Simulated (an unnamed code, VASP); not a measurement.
# In2O3 (In2O3 (0001), 3 units): VASP beside the unnamed code, part 2 of 2

Aim: how closely do two programs agree when they are given the same cell, functional and k mesh? Of the first pair: The structure shown is the start of the unnamed-code relaxation below; VASP solves that cell, so the two are compared at the walk's first step.

VASP 6.6.1 and the unnamed code.

So far: Set-up; the unnamed code: relaxation, PBE; VASP: single point, PBE, start cell, pair 1.

## 4. Differences

Known differences besides the potentials themselves: the unnamed code cuts the interaction across the vacuum, VASP repeats the sheet with a dipole correction (LDIPOL); the cutoff is 420 eV in the unnamed code and 520 eV in VASP. Total energies have different zeros and are not compared.

Forces on 7 of the 15 atoms, those with the largest forces and the largest differences (eV/Å; atoms numbered as in POSCAR):

| atom | unnamed code x, y, z | VASP x, y, z |
| --- | --- | --- |
| In1 | 0.000, 0.000, 2.988 | 0.000, 0.000, 2.919 |
| In6 | 0.000, 0.000, -2.988 | 0.000, 0.000, -2.919 |
| O7 | 0.785, 0.472, -0.859 | 0.750, 0.458, -0.858 |
| O9 | 0.016, -0.916, -0.859 | 0.022, -0.878, -0.858 |
| O13 | 0.785, -0.472, 0.859 | 0.750, -0.458, 0.858 |
| O14 | 0.016, 0.916, 0.859 | 0.022, 0.878, 0.858 |
| O15 | -0.801, -0.444, 0.859 | -0.772, -0.420, 0.858 |

The forces differ by 22 meV/Å r.m.s., which is 2.7 % of the r.m.s. force of 0.810 eV/Å (both taken over all components). Where the cell holds vacuum, a pressure given here is an average over it and none of the material.

## 5. The unnamed code: relaxation, PBE

This run makes the geometry at which the two programs are then compared.

The structure compared here is the end of the unnamed-code relaxation.

This is the run of step 2 again, met here at its other cell.

## 6. VASP: single point, PBE, relaxed cell, pair 2

The same cell, functional, mesh and smearing now go to VASP, with its own data sets.

Contents of INCAR:

```
SYSTEM = In2O3
PREC = Accurate
ENCUT = 520
EDIFF = 1E-06
NELM = 120
ISMEAR = -1
SIGMA = 0.05
LREAL = .FALSE.
ALGO = Normal
GGA = PE
NBANDS = 81
LORBIT = 11
LWAVE = .FALSE.
LCHARG = .FALSE.
ISIF = 2
LDIPOL = .TRUE.
IDIPOL = 3
DIPOL = 0.5 0.5 0.278
LVHAR = .TRUE.
LASPH = .TRUE.
GGA_COMPAT = .FALSE.
EFERMI = MIDGAP
NELMDL = -8
KPAR = 4
```

Contents of POSCAR:

```
In2O3
1.0
    5.7992999040      0.0000000000      0.0000000000
   -2.8996499520      5.0223410411      0.0000000000
    0.0000000000      0.0000000000     36.9363866648
In O
6 9
Direct
    0.6666666667      0.3333333333      0.2366449107
    0.3333333333      0.6666666667      0.2366637560
    0.0000000000      0.0000000000      0.2366879106
    0.6666666667      0.3333333333      0.3201665950
    0.3333333333      0.6666666667      0.3201907496
    0.0000000000      0.0000000000      0.3202095949
    0.3332890950      0.9999824174      0.2149432595
    0.0000175826      0.3333066776      0.2149432595
    0.6666933224      0.6667109050      0.2149432595
    0.9999972882      0.6666666667      0.2784272528
    0.3333333333      0.3333306215      0.2784272528
    0.6666693785      0.0000027118      0.2784272528
    0.9999733443      0.3333509159      0.3419112460
    0.6666490841      0.6666224283      0.3419112460
    0.3333775717      0.0000266557      0.3419112460
```

Contents of KPOINTS:

```
Automatic mesh
0
Gamma
6 6 1
0 0 0
```

Potentials, in the order of the species: In_d and O (PBE family, release 64).

Run with:

```sh
$ mpirun -np 4 vasp_std
```

Numbers of over 12 decimals in the logs are rounded to 6 here.

Output:

```text
[... set-up lines as in an earlier step ...]
 entering main loop
       N       E                     dE             d eps       ncg     rms          rms(c)
DAV:   1     0.142665039097E+04    0.14267E+04   -0.56143E+04  1286   0.137E+03
DAV:   2     0.186729075792E+03   -0.12399E+04   -0.12097E+04  1443   0.363E+02
DAV:   3    -0.859795263351E+02   -0.27271E+03   -0.27053E+03  1548   0.200E+02
DAV:   4    -0.955610886469E+02   -0.95816E+01   -0.95213E+01  1492   0.463E+01
[...]
DAV:  28    -0.802740047511E+02   -0.32522E-05   -0.71697E-08   786   0.135E-03    0.552E-04
DAV:  29    -0.802740060651E+02   -0.13141E-05   -0.31322E-08   778   0.935E-04    0.244E-04
DAV:  30    -0.802740065400E+02   -0.47491E-06   -0.74921E-09   744   0.935E-04
   1 F= -.80274007E+02 E0= -.80274007E+02  d E =-.282086E-07
```

Parts of OUTCAR (step 6):

```text
  Total        0.7735000      0.7735000      0.1405581      0.0000000     -0.0000000      0.0000000
  in kB        1.1519528      1.1519528      0.2093294      0.0000000     -0.0000000      0.0000000
  external PRESSURE =       0.8377450 kB  Pullay stress =       0.0000000 kB

 POSITION                                       TOTAL-FORCE (eV/Angst)
 -----------------------------------------------------------------------------------
      2.89965      1.67411      8.74081        -0.000000     -0.000000     -0.000562
     -0.00000      3.34823      8.74150        -0.000000     -0.000000     -0.000365
      0.00000      0.00000      8.74240        -0.000000     -0.000000     -0.000850
      2.89965      1.67411     11.82580        -0.000000     -0.000000      0.000850
     -0.00000      3.34823     11.82669        -0.000000     -0.000000      0.000365
      0.00000      0.00000     11.82739        -0.000000     -0.000000      0.000562
     -0.96676      5.02225      7.93923        -0.000030     -0.000239     -0.027403
     -0.96637      1.67398      7.93923         0.000222      0.000094     -0.027403
      1.93313      3.34845      7.93923        -0.000192      0.000145     -0.027403
      3.86618      3.34823     10.28410         0.000089     -0.000000     -0.000000
      0.96656      1.67410     10.28410        -0.000044      0.000077     -0.000000
      3.86621      0.00001     10.28410        -0.000044     -0.000077     -0.000000
      4.83254      1.67420     12.62897        -0.000030      0.000239      0.027403
      1.93313      3.34801     12.62897        -0.000192     -0.000145      0.027403
      1.93328      0.00013     12.62897         0.000222     -0.000094      0.027403
 -----------------------------------------------------------------------------------
    total drift:                                0.000003      0.000007      0.000368

  FREE ENERGIE OF THE ION-ELECTRON SYSTEM (eV)
  ---------------------------------------------------
  free  energy   TOTEN  =       -80.2740065400 eV

  energy  without entropy=      -80.2740065118  energy(sigma->0) =      -80.27400653

[... 1 part as in an earlier step ...]

[... 2 further parts left out ...]
[key lines of the parts left out:]
E-fermi :  -4.5491
```

## 7. Side by side

The two programs side by side:

| quantity | unnamed code | VASP | difference |
| --- | --- | --- | --- |
| gap on the k mesh (eV) | 1.719 | 1.703 | +0.016 |

The largest component of a force difference here is 27 meV/Å. A gap on the mesh is an upper bound, since the band edges may lie between its points. Where the cell holds vacuum, a pressure given here is an average over it and none of the material.

## 8. Results

```json
{
 "r.m.s. force difference (single point, PBE, start cell, pair 1)": "2.7 % of the r.m.s. force",
 "difference in gap on the k mesh (single point, PBE, relaxed cell, pair 2)": "0.016 eV",
 "r.m.s. force difference (single point, PBE, relaxed cell, pair 2)": "10 meV/Å"
}
```

**Reading.** The r.m.s. force difference is 2.7 % of the r.m.s. force (single point, PBE, start cell, pair 1), within the 3 % picked in this series as the mark of a large difference. Such differences can come from data sets, numerical settings and the points named under the comparisons, not from the functional's error against experiment.

[Lines on the potential files, build, host, timing and source positions are cut from VASP's logs without a mark.]

[Logs are printed without paths, hosts, clocks, repeated set-up lines and the standing remarks that a program may print on its own settings, such as how far it seeks lower states.]

[Hosts, paths, dates, database ids (printed as entryN), source tags and the programs' standing remarks are cut or masked in the printed files.]

[VASP runs that did not converge can be left out without a line of their own.]
